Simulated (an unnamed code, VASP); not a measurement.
# Cu36F (F/Cu(100)): VASP beside the unnamed code

Wanted: the spread between two codes on one cell, functional and k mesh. Of the first pair: The structure shown is the start of the unnamed-code relaxation below; VASP solves that cell, so the two are compared at the walk's first step.

Method: plane waves, with VASP 6.6.1 beside it; PBE, in the unnamed code.

**1. The structure**

The cell holds 37 atoms: 36 Cu and 1 F. Its edges and angles: a = 7.658 Å, b = 7.658 Å, c = 24.147 Å, α = 90.0°, β = 90.0°, γ = 90.0°. Vacuum lies along c.

**2. The unnamed code: relaxation, PBE**

The unnamed code runs on its default PAW (the set named soft_2) files.

The two programs are compared at the cell with which this relaxation starts, whose forces are those of its first step.

Contents of input.yaml:

```yaml
crystal:
  lattice:
    - [7.6579664403, 0.0, 0.0]
    - [0.0, 7.6579664403, 0.0]
    - [0.0, 0.0, 24.1470894331]
  atoms:
    - { symbol: Cu, position: [0.1666666667, 0.1666666667, 0.3727157273] }
    - { symbol: Cu, position: [0.0, 0.0, 0.4474659371] }
    - { symbol: Cu, position: [0.1666666667, 0.1666666667, 0.5235136092] }
    - { symbol: Cu, position: [0.0, 0.0, 0.5970893317] }
    - { symbol: Cu, position: [0.1666666667, 0.5, 0.3727157273] }
    - { symbol: Cu, position: [0.0, 0.3333333333, 0.4474659371] }
    - { symbol: Cu, position: [0.1666666667, 0.5, 0.5235136092] }
    - { symbol: Cu, position: [0.0, 0.3333333333, 0.5970893317] }
    - { symbol: Cu, position: [0.1666666667, 0.8333333333, 0.3727157273] }
    - { symbol: Cu, position: [0.0, 0.6666666667, 0.4474659371] }
    - { symbol: Cu, position: [0.1666666667, 0.8333333333, 0.5235136092] }
    - { symbol: Cu, position: [0.0, 0.6666666667, 0.5970893317] }
    - { symbol: Cu, position: [0.5, 0.1666666667, 0.3727157273] }
    - { symbol: Cu, position: [0.3333333333, 0.0, 0.4474659371] }
    - { symbol: Cu, position: [0.5, 0.1666666667, 0.5235136092] }
    - { symbol: Cu, position: [0.3333333333, 0.0, 0.5970893317] }
    - { symbol: Cu, position: [0.5, 0.5, 0.3727157273] }
    - { symbol: Cu, position: [0.3333333333, 0.3333333333, 0.4474659371] }
    - { symbol: Cu, position: [0.5, 0.5, 0.5235136092] }
    - { symbol: Cu, position: [0.3333333333, 0.3333333333, 0.5970893317] }
    - { symbol: Cu, position: [0.5, 0.8333333333, 0.3727157273] }
    - { symbol: Cu, position: [0.3333333333, 0.6666666667, 0.4474659371] }
    - { symbol: Cu, position: [0.5, 0.8333333333, 0.5235136092] }
    - { symbol: Cu, position: [0.3333333333, 0.6666666667, 0.5970893317] }
    - { symbol: Cu, position: [0.8333333333, 0.1666666667, 0.3727157273] }
    - { symbol: Cu, position: [0.6666666667, 0.0, 0.4474659371] }
    - { symbol: Cu, position: [0.8333333333, 0.1666666667, 0.5235136092] }
    - { symbol: Cu, position: [0.6666666667, 0.0, 0.5970893317] }
    - { symbol: Cu, position: [0.8333333333, 0.5, 0.3727157273] }
    - { symbol: Cu, position: [0.6666666667, 0.3333333333, 0.4474659371] }
    - { symbol: Cu, position: [0.8333333333, 0.5, 0.5235136092] }
    - { symbol: Cu, position: [0.6666666667, 0.3333333333, 0.5970893317] }
    - { symbol: Cu, position: [0.8333333333, 0.8333333333, 0.3727157273] }
    - { symbol: Cu, position: [0.6666666667, 0.6666666667, 0.4474659371] }
    - { symbol: Cu, position: [0.8333333333, 0.8333333333, 0.5235136092] }
    - { symbol: Cu, position: [0.6666666667, 0.6666666667, 0.5970893317] }
    - { symbol: F, position: [0.1666666667, 0.1666666667, 0.6272842727] }
kpoints:
  mp_grid: { grid: [4, 4, 1] }
hamiltonian:
  xc: pbe
scf:
  occupations: { method: fermi_dirac, width: 0.1 }
  convergence: { dr2_threshold: 1.0e-08 }
efield:
  axis: 3
  dipole_correction: true
  ramp_position: 0.97
  ramp_width: 0.06
relax:
  f_tol: 0.02
  max_steps: 60
  constraints:
    - { sites: [0, 1, 4, 5, 8, 9, 12, 13, 16, 17, 20, 21, 24, 25, 28, 29, 32, 33] }
output:
  write_potential: true
  write_density: true
  volumetric_format: npy
```

Command:

```bash
> dft run input.yaml --threads 4 --pin off --max-ram 16384MiB --backend cpu --events-out ev --progress --plain --runs-dir out
```

Numbers of over 12 decimals in the logs are rounded to 6 here.

What it wrote:

```text
Engine: dft, aarch64-unknown-linux-gnu
Pseudopotentials: kind: paw
Pseudopotential: Cu, paw, valence charge 19, recommended cutoff 420 eV (normal), Cu.paw
Pseudopotential: F, paw, valence charge 7, recommended cutoff 420 eV (normal), F.paw
Functional definition: PBE
  parameter kappa = 0.804
  parameter beta = 0.066725
  exchange = pbe_x(kappa = kappa, mu = beta*pi^2/3)
  correlation = pbe_c(beta = beta)
Crystal: 37 atoms, lattice volume = 1416.093 Å³
Basis set: ecut = 420 eV, 27677 PW (Γ), exchange–correlation on 108×108×324 points (8 copies of the dense FFT grid, shifted against one another)
Bands: 415, of which v1, the nominal top of the filled ones, is band 346 counted from 1 (345 counted from 0)
Symmetry: 8 space group operations
Space group: P4mm (ITA 99), of the structure as read, at distance tolerance 1.1e-4 Å
k-points: 6 of 16
Non-local potential: Cu, projectors of the file, l = 0: 3, l = 1: 2, l = 2: 3, l = 3: 1
Non-local potential: F, projectors of the file, l = 0: 2, l = 1: 2, l = 2: 1
PAW form: soft (Blöchl's): semilocal exchange-correlation on the pseudo side does not see the compensation charge
PAW one-centre angular grid: Cu, 590 points (default); XC on 64 Gauss nodes
PAW one-centre angular grid: F, 110 points (default); XC on 64 Gauss nodes
Initial density: superposition of atomic densities (neutral atoms: chi_scale 0, normalization atom), corrected by the library's trained network
Initial wavefunctions: pseudopotential atomic-orbital guess
Functional: x = pbe(κ = 0.804, μ = 0.219515), c = pbe(β = 0.066725)
SCF iter   1: F=—  HF=-239302.842623 eV  |F-HF|=—  |Δ(HF+E_count)|=         —  Δρ=1.95e-3  dr2=1.77e-1  ethr=1.77e-3  p=0.085 e·Å  D=1.08e-2 V/Å  ΔV_dip=-0.26 eV  dr2_dipole=1.13e-2  V_vac-E_F(+/−)=4.24/4.50 eV  ⟨swp⟩=7.2  Hψ=10304  notcnv=0  defer=174
efield: sawtooth ramp at fractional position 0.9700 (set: `efield.ramp_position`, or a place that a band, a saddle search or an elastic batch's reference lends), width 0.0600; the density the first Hamiltonian is built on has a dipole p = 0.085 e·Å; the dipole correction subtracts the counter field D = 1.08e-2 V/Å, which shifts the + side's vacuum level by -0.26 eV against the − side's; the planar-averaged density in the ramp window peaks in size at 2.4e-5 e/Å³
preconditioner: auto → LDOS  [metal: Δε(μ)=0.048 eV  Ē_g=8.039 eV  σ=0.100 eV  W_gap=0.12  n_scr=330 (ndim 8)  ℏωp=19.8 eV  f_vac=0.648  D(μ)=12.52/eV (n_scr^D=48)  β→1.0]
SCF iter   2: F=—  HF=-239302.896871 eV  |F-HF|=—  |Δ(HF+E_count)|=   5.42e-2  Δρ=3.18e-3  dr2=1.05e-1  ethr=2.55e-5  p=0.052 e·Å  D=6.60e-3 V/Å  ΔV_dip=-0.16 eV  dr2_dipole=1.48e-4  V_vac-E_F(+/−)=4.41/4.57 eV  ⟨swp⟩=3.0  Hψ=5210  notcnv=0  defer=271
SCF iter   3: F=—  HF=-239302.875153 eV  |F-HF|=—  |Δ(HF+E_count)|=   2.17e-2  Δρ=7.67e-4  dr2=6.86e-3  ethr=1.51e-5  p=0.051 e·Å  D=6.54e-3 V/Å  ΔV_dip=-0.16 eV  dr2_dipole=1.89e-4  V_vac-E_F(+/−)=4.40/4.56 eV  ⟨swp⟩=2.0  Hψ=3403  notcnv=0  defer=271
SCF iter   4: F=—  HF=-239302.874699 eV  |F-HF|=—  |Δ(HF+E_count)|=   4.53e-4  Δρ=4.12e-4  dr2=2.48e-3  ethr=9.92e-7  p=0.053 e·Å  D=6.79e-3 V/Å  ΔV_dip=-0.16 eV  dr2_dipole=3.53e-5  V_vac-E_F(+/−)=4.39/4.55 eV  ⟨swp⟩=3.3  Hψ=4657  notcnv=0  defer=271
SCF iter   5: F=—  HF=-239302.874829 eV  |F-HF|=—  |Δ(HF+E_count)|=   1.30e-4  Δρ=2.56e-4  dr2=8.49e-4  ethr=3.59e-7  p=0.051 e·Å  D=6.55e-3 V/Å  ΔV_dip=-0.16 eV  dr2_dipole=5.73e-7  V_vac-E_F(+/−)=4.40/4.56 eV  ⟨swp⟩=2.0  Hψ=3312  notcnv=0  defer=271
SCF iter   6: F=—  HF=-239302.874800 eV  |F-HF|=—  |Δ(HF+E_count)|=   2.90e-5  Δρ=8.25e-5  dr2=1.10e-4  ethr=1.23e-7  p=0.050 e·Å  D=6.43e-3 V/Å  ΔV_dip=-0.16 eV  dr2_dipole=3.25e-7  V_vac-E_F(+/−)=4.41/4.56 eV  ⟨swp⟩=2.0  Hψ=3319  notcnv=0  defer=271
SCF iter   7: F=—  HF=-239302.874858 eV  |F-HF|=—  |Δ(HF+E_count)|=   5.72e-5  Δρ=2.43e-5  dr2=1.38e-5  ethr=1.60e-8  p=0.050 e·Å  D=6.40e-3 V/Å  ΔV_dip=-0.15 eV  dr2_dipole=6.38e-7  V_vac-E_F(+/−)=4.41/4.57 eV  ⟨swp⟩=2.0  Hψ=3497  notcnv=0  defer=271
SCF iter   8: F=—  HF=-239302.876463 eV  |F-HF|=—  |Δ(HF+E_count)|=   1.61e-3  Δρ=2.78e-5  dr2=7.69e-6  ethr=1.99e-9  p=0.050 e·Å  D=6.40e-3 V/Å  ΔV_dip=-0.15 eV  dr2_dipole=3.63e-8  V_vac-E_F(+/−)=4.41/4.57 eV  ⟨swp⟩=2.5  Hψ=3701  notcnv=0  defer=269
SCF iter   9: F=—  HF=-239302.876463 eV  |F-HF|=—  |Δ(HF+E_count)|=   3.98e-7  Δρ=5.69e-6  dr2=4.75e-7  ethr=1.11e-9  p=0.050 e·Å  D=6.40e-3 V/Å  ΔV_dip=-0.15 eV  dr2_dipole=8.59e-11  V_vac-E_F(+/−)=4.42/4.57 eV  ⟨swp⟩=2.0  Hψ=3336  notcnv=0  defer=269
SCF iter  10: F=—  HF=-239302.876464 eV  |F-HF|=—  |Δ(HF+E_count)|=   2.42e-7  Δρ=2.91e-6  dr2=1.14e-7  ethr=6.88e-11  p=0.050 e·Å  D=6.40e-3 V/Å  ΔV_dip=-0.15 eV  dr2_dipole=3.93e-10  V_vac-E_F(+/−)=4.42/4.57 eV  ⟨swp⟩=3.0  Hψ=4136  notcnv=0  defer=269
[...]
k-point 5: bands = [... 342 lower, 2.1225, 2.1233, 2.1319, 2.1330, 2.1330, 2.1645, 2.8280, 2.8399, ... 65 higher]
--- Relaxed structure (5 steps of the walk, 5 accepted, 0 SCFs on fresh bases) ---
  F+E_penalty+E_count = -239303.93105259 eV   max|allowed force component| = 1.143e-2 eV/Å
  atoms:
    - { symbol: Cu, position: [0.166667, 0.166667, 0.3727157273] }
    - { symbol: Cu, position: [1.6666659794015235e-11, 1.6666659794015235e-11, 0.4474659371] }
    - { symbol: Cu, position: [0.166667, 0.166667, 0.522053] }
    - { symbol: Cu, position: [-0.00401291, -0.00401291, 0.598482] }
    - { symbol: Cu, position: [0.166667, 0.500000, 0.3727157273] }
    - { symbol: Cu, position: [1.6666659794015235e-11, 0.333333, 0.4474659371] }
    - { symbol: Cu, position: [0.166667, 0.498229, 0.523711] }
    - { symbol: Cu, position: [-0.00401291, 0.337346, 0.598482] }
    - { symbol: Cu, position: [0.166667, 0.833333, 0.3727157273] }
    - { symbol: Cu, position: [1.6666659794015235e-11, 0.666667, 0.4474659371] }
    - { symbol: Cu, position: [0.166667, 0.835104, 0.523711] }
    - { symbol: Cu, position: [0.000446364, 0.666667, 0.596621] }
    - { symbol: Cu, position: [0.500000, 0.166667, 0.3727157273] }
    - { symbol: Cu, position: [0.333333, 1.6666659794015235e-11, 0.4474659371] }
    - { symbol: Cu, position: [0.498229, 0.166667, 0.523711] }
    - { symbol: Cu, position: [0.337346, -0.00401291, 0.598482] }
    - { symbol: Cu, position: [0.500000, 0.500000, 0.3727157273] }
    - { symbol: Cu, position: [0.333333, 0.333333, 0.4474659371] }
    - { symbol: Cu, position: [0.499043, 0.499043, 0.523848] }
    - { symbol: Cu, position: [0.337346, 0.337346, 0.598482] }
    - { symbol: Cu, position: [0.500000, 0.833333, 0.3727157273] }
    - { symbol: Cu, position: [0.333333, 0.666667, 0.4474659371] }
    - { symbol: Cu, position: [0.499043, 0.834290, 0.523848] }
    - { symbol: Cu, position: [0.332887, 0.666667, 0.596621] }
[...]
- { symbol: Cu, position: [0.833333, 0.500000, 0.3727157273] }
    - { symbol: Cu, position: [0.666667, 0.333333, 0.4474659371] }
    - { symbol: Cu, position: [0.834290, 0.499043, 0.523848] }
    - { symbol: Cu, position: [0.666667, 0.332887, 0.596621] }
    - { symbol: Cu, position: [0.833333, 0.833333, 0.3727157273] }
    - { symbol: Cu, position: [0.666667, 0.666667, 0.4474659371] }
    - { symbol: Cu, position: [0.834290, 0.834290, 0.523848] }
    - { symbol: Cu, position: [0.666667, 0.666667, 0.597181] }
    - { symbol: F, position: [0.166667, 0.166667, 0.650373] }
```

Elapsed: 13 min, on 4 threads of Arm Neoverse V2, shared host; peak memory 10 GiB.

Reading the cycles: dr2 is the Hartree energy of the density residual (eV), the measure of convergence; HF is the Harris–Foulkes estimate of the energy, which meets the free energy F at convergence.

**3. VASP: single point, PBE, start cell, pair 1**

The same cell, functional, mesh and smearing now go to VASP, with its own data sets.

Lines of VASP's logs that name or quote its potential files are left out.

Contents of INCAR:

```
SYSTEM = Cu36F
PREC = Accurate
ENCUT = 520
EDIFF = 1E-06
NELM = 120
ISMEAR = -1
SIGMA = 0.1
LREAL = Auto
ALGO = Normal
GGA = PE
NBANDS = 236
LASPH = .TRUE.
LORBIT = 11
LWAVE = .FALSE.
LCHARG = .FALSE.
ISIF = 2
LDIPOL = .TRUE.
IDIPOL = 3
DIPOL = 0.5 0.5 0.489
LVHAR = .TRUE.
GGA_COMPAT = .FALSE.
NELMDL = -8
KPAR = 4
```

Contents of POSCAR:

```
Cu36F
1.0
    7.6579664403      0.0000000000      0.0000000000
    0.0000000000      7.6579664403      0.0000000000
    0.0000000000      0.0000000000     24.1470894331
Cu F
36 1
Direct
    0.1666667006      0.1666667006      0.3727157273
    0.0000000653      0.0000000653      0.4474659370
    0.1666667006      0.1666667006      0.5235136117
    0.0000000653      0.0000000653      0.5970893113
    0.1666667006      0.5000000000      0.3727157273
    0.0000000653      0.3333333359      0.4474659370
    0.1666667006      0.5000000000      0.5235136117
    0.0000000653      0.3333333359      0.5970893113
    0.1666667006      0.8333334012      0.3727157273
    0.0000000653      0.6666667006      0.4474659370
    0.1666667006      0.8333334012      0.5235136117
    0.0000000653      0.6666667006      0.5970893113
    0.5000000000      0.1666667006      0.3727157273
    0.3333333359      0.0000000653      0.4474659370
    0.5000000000      0.1666667006      0.5235136117
    0.3333333359      0.0000000653      0.5970893113
    0.5000000000      0.5000000000      0.3727157273
    0.3333333359      0.3333333359      0.4474659370
    0.5000000000      0.5000000000      0.5235136117
    0.3333333359      0.3333333359      0.5970893113
    0.5000000000      0.8333334012      0.3727157273
    0.3333333359      0.6666667006      0.4474659370
    0.5000000000      0.8333334012      0.5235136117
    0.3333333359      0.6666667006      0.5970893113
    0.8333334012      0.1666667006      0.3727157273
    0.6666667006      0.0000000653      0.4474659370
    0.8333334012      0.1666667006      0.5235136117
    0.6666667006      0.0000000653      0.5970893113
    0.8333334012      0.5000000000      0.3727157273
    0.6666667006      0.3333333359      0.4474659370
    0.8333334012      0.5000000000      0.5235136117
    0.6666667006      0.3333333359      0.5970893113
    0.8333334012      0.8333334012      0.3727157273
    0.6666667006      0.6666667006      0.4474659370
    0.8333334012      0.8333334012      0.5235136117
    0.6666667006      0.6666667006      0.5970893113
    0.1666667006      0.1666667006      0.6272842548
```

Contents of KPOINTS:

```
Automatic mesh
0
Gamma
4 4 1
0 0 0
```

The projector-augmented-wave data sets are Cu and F (PBE family, release 64).

Command:

```bash
> mpirun -np 4 vasp_std
```

What it wrote:

```text
[banner, memory and clock lines left out]
running    4 mpi-ranks, on    1 nodes
[...]
LDA part: xc-table for (Slater+PW92), standard interpolation
 POSCAR, INCAR and KPOINTS ok, starting setup
[...]
entering main loop
       N       E                     dE             d eps       ncg     rms          rms(c)
DAV:   1     0.384353982214E+04    0.38435E+04   -0.16832E+05  2832   0.199E+03
DAV:   2     0.413513086833E+03   -0.34300E+04   -0.33251E+04  2832   0.453E+02
DAV:   3    -0.936527684373E+02   -0.50717E+03   -0.47489E+03  3120   0.222E+02
DAV:   4    -0.151810414730E+03   -0.58158E+02   -0.52677E+02  4040   0.808E+01
[...]
DAV:  33    -0.127357687138E+03   -0.69751E-05   -0.49742E-07  1692   0.507E-03    0.549E-04
DAV:  34    -0.127357689705E+03   -0.25670E-05   -0.41002E-07  1728   0.319E-03    0.577E-04
DAV:  35    -0.127357690238E+03   -0.53344E-06   -0.11543E-07  1772   0.219E-03
   1 F= -.12735769E+03 E0= -.12715477E+03  d E =-.405837E+00
```

Parts of OUTCAR (step 3):

```text
  Total       -0.9393770     -0.9393770      3.7867698      0.0000000     -0.0000000      0.0000000
  in kB       -1.0628177     -1.0628177      4.2843780      0.0000000     -0.0000000      0.0000000
  external PRESSURE =       0.7195809 kB  Pullay stress =       0.0000000 kB

 POSITION                                       TOTAL-FORCE (eV/Angst)
 -----------------------------------------------------------------------------------
      1.27633      1.27633      9.00000         0.000000     -0.000000      0.075411
      0.00000      0.00000     10.80500        -0.010644     -0.010644     -0.099803
      1.27633      1.27633     12.64133         0.000000     -0.000000     -1.271820
      0.00000      0.00000     14.41797        -1.427438     -1.427438     -0.550551
      1.27633      3.82898      9.00000         0.000000      0.001927      0.085695
      0.00000      2.55266     10.80500        -0.010644      0.010644     -0.099803
      1.27633      3.82898     12.64133         0.000000     -0.017379     -0.044374
      0.00000      2.55266     14.41797        -1.427438      1.427438     -0.550551
      1.27633      6.38164      9.00000         0.000000     -0.001927      0.085695
      0.00000      5.10531     10.80500         0.020270      0.000000     -0.139818
      1.27633      6.38164     12.64133         0.000000      0.017379     -0.044374
      0.00000      5.10531     14.41797        -0.011836      0.000000     -0.030109
      3.82898      1.27633      9.00000         0.001927     -0.000000      0.085695
      2.55266      0.00000     10.80500         0.010644     -0.010644     -0.099803
[...]
-----------------------------------------------------------------------------------
    total drift:                               -0.000000     -0.000000     -0.024637

  FREE ENERGIE OF THE ION-ELECTRON SYSTEM (eV)
  ---------------------------------------------------
  free  energy   TOTEN  =      -127.3576902385 eV

  energy  without entropy=     -126.9518527596  energy(sigma->0) =     -127.15477150

[... 3 further parts left out ...]
[key lines of the parts left out:]
E-fermi :  -0.7594
```

This run has no spin polarisation, so a moment on Cu, if there is one, isn't seen. Its electron count is odd, so without a moment it is a metal by construction.

**4. Differences**

Known differences besides the potentials themselves: the data sets hold 691 valence electrons in the unnamed code (on its default PAW (the set named soft_2) files) and 403 in VASP; the cutoff is 420 eV in the unnamed code and 520 eV in VASP (PREC = Accurate, projectors in real space). Total energies have different zeros and are not compared.

Forces on 7 of the 37 atoms, those with the largest forces and the largest differences (eV/Å; atoms numbered as in POSCAR):

| atom | unnamed code x, y, z | VASP x, y, z |
| --- | --- | --- |
| Cu3 | 0.000, 0.000, -1.281 | 0.000, 0.000, -1.272 |
| Cu4 | -1.393, -1.393, -0.557 | -1.427, -1.427, -0.551 |
| Cu8 | -1.393, 1.393, -0.557 | -1.427, 1.427, -0.551 |
| Cu16 | 1.393, -1.393, -0.557 | 1.427, -1.427, -0.551 |
| Cu20 | 1.393, 1.393, -0.557 | 1.427, 1.427, -0.551 |
| Cu22 | -0.021, 0.000, -0.142 | -0.020, 0.000, -0.140 |
| F37 | 0.000, 0.000, 3.540 | 0.000, 0.000, 3.595 |

The forces differ by 14 meV/Å r.m.s., which is 2.6 % of the r.m.s. force of 0.540 eV/Å (both taken over all components). Where the cell holds vacuum, a pressure given here is an average over it and none of the material.

**5. The unnamed code: relaxation, PBE**

This run makes the geometry at which the two programs are then compared.

The structure compared here is the end of the unnamed-code relaxation.

This is the run of step 2 again, met here at its other cell.

(Part 1 of 2 ends here.)

[Lines on the potential files, build, host, timing and source positions are cut from VASP's logs without a mark.]

[Logs are printed without paths, hosts, clocks, repeated set-up lines and the standing remarks that a program may print on its own settings, such as how far it seeks lower states.]

[Hosts, paths, dates, database ids (printed as entryN), source tags and the programs' standing remarks are cut or masked in the printed files.]

[VASP runs that did not converge can be left out without a line of their own.]
